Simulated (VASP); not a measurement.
Level of theory: PBEsol GGA, VASP's PBE PAW potentials (set 64) (plane waves; VASP 6.6.1).

A VASP calculation is set up with these files.

**INCAR**
```
! general
SYSTEM   =  CoP
PREC     =  Accurate
ENCUT    =  400
LREAL    =  .FALSE.
LASPH    =  .TRUE.
ICHARG   =  11

! electronic loop
EDIFF    =  1E-7   ! SCF stop (eV)
NELM     =  100
ALGO     =  Normal
LMAXMIX  =  4   ! l cut-off of mixed one-centre charges

! smearing
ISMEAR   =  0   ! Gaussian
SIGMA    =  0.05

! functional
GGA      =  PS   ! PBEsol

! output
LWAVE    =  .FALSE.
LCHARG   =  .FALSE.
LORBIT   =  11   ! lm-projected
```

### POSCAR
```
CoP
1
   -0.0000000000     2.2799923473     2.2799923473
    2.2799923473    -0.0000000000     2.2799923473
    2.2799923473     2.2799923473    -0.0000000000
Co P
1 1
Direct
  0.0000000000   0.0000000000   0.0000000000
  0.5000000000   0.5000000000   0.5000000000
```

File KPOINTS:
```
k-points along high-symmetry lines
15
Line-mode
Reciprocal
  0.000000   0.000000   0.000000 ! GAMMA
  0.500000   0.000000   0.500000 ! X

  0.500000   0.000000   0.500000 ! X
  0.625000   0.250000   0.625000 ! U

  0.375000   0.375000   0.750000 ! K
  0.000000   0.000000   0.000000 ! GAMMA

  0.000000   0.000000   0.000000 ! GAMMA
  0.500000   0.500000   0.500000 ! L

  0.500000   0.500000   0.500000 ! L
  0.500000   0.250000   0.750000 ! W

  0.500000   0.250000   0.750000 ! W
  0.500000   0.000000   0.500000 ! X
```

POTCAR, in this order: Co P (PBE.64 set). Program: vasp_std. Read from the step before: CHGCAR.

What VASP printed:

File OSZICAR:
```
       N       E                     dE             d eps       ncg     rms          rms(c)
DAV:   1     0.495634388063E+02    0.49563E+02   -0.55289E+03  1996   0.113E+03
DAV:   2    -0.104265787369E+02   -0.59990E+02   -0.56558E+02  2094   0.217E+02
DAV:   3    -0.127192402884E+02   -0.22927E+01   -0.22316E+01  2169   0.487E+01
DAV:   4    -0.127641969578E+02   -0.44957E-01   -0.44889E-01  2330   0.672E+00
DAV:   5    -0.127655052301E+02   -0.13083E-02   -0.13081E-02  2358   0.117E+00
DAV:   6    -0.127655818325E+02   -0.76602E-04   -0.76600E-04  2766   0.234E-01
DAV:   7    -0.127655827885E+02   -0.95600E-06   -0.95539E-06  2367   0.227E-02
DAV:   8    -0.127655828289E+02   -0.40452E-07   -0.40477E-07  1870   0.363E-03
   1 F= -.12765583E+02 E0= -.12764748E+02  d E =-.167017E-02
```

**OUTCAR**
```
 val. band max:       10.3477526251   @ k =   0.3214   0.3214   0.6429

 cond. band min:      10.3930987648   @ k =   0.2679   0.2679   0.5357



 k-point     1 :       0.0000    0.0000    0.0000
  band No.  band energies     occupation
      1      -3.9803      2.00000
      2       8.4005      2.00000
      3       8.4005      2.00000
      4       8.4005      2.00000
      5       8.4115      2.00000
      6       8.4115      2.00000
      7      12.2356      0.00000
      8      12.2356      0.00000
      9      12.2356      0.00000
     10      20.9087      0.00000
     11      21.2871      0.00000

 k-point     2 :       0.0357    0.0000    0.0357
  band No.  band energies     occupation
      1      -3.9466      2.00000
      2       8.3296      2.00000
      3       8.3834      2.00000
      4       8.3907      2.00000
      5       8.3907      2.00000
      6       8.4175      2.00000
      7      12.2264      0.00000
      8      12.2264      0.00000
      9      12.2588      0.00000
     10      21.0103      0.00000
     11      21.0301      0.00000

 k-point     3 :       0.0714    0.0000    0.0714
  band No.  band energies     occupation
      1      -3.8459      2.00000
      2       8.0983      2.00000
      3       8.3333      2.00000
      4       8.3639      2.00000
      5       8.3639      2.00000
      6       8.4354      2.00000
      7      12.1952      0.00000
      8      12.1952      0.00000
      9      12.3225      0.00000
     10      20.4899      0.00000
     11      21.3456      0.00000

 k-point     4 :       0.1071    0.0000    0.1071
  band No.  band energies     occupation
      1      -3.6797      2.00000
      2       7.7524      2.00000
      3       8.2530      2.00000
      4       8.3262      2.00000
      5       8.3262      2.00000
      6       8.4643      2.00000
      7      12.1331      0.00000
      8      12.1331      0.00000
      9      12.4133      0.00000
     10      19.9706      0.00000
...
```

The density is held fixed in this step, so its total energy and stress have no physical meaning. The bands cross the Fermi level, so this is a metal: the lines "val. band max" and "cond. band min" don't mark the edges of a gap.

The structure was generated: CoP was put into the rock salt type (Fm-3m), which need not be its known phase. It was relaxed first, which changed the volume by -26 %. The run is not spin-polarised, so no magnetic state was tried.
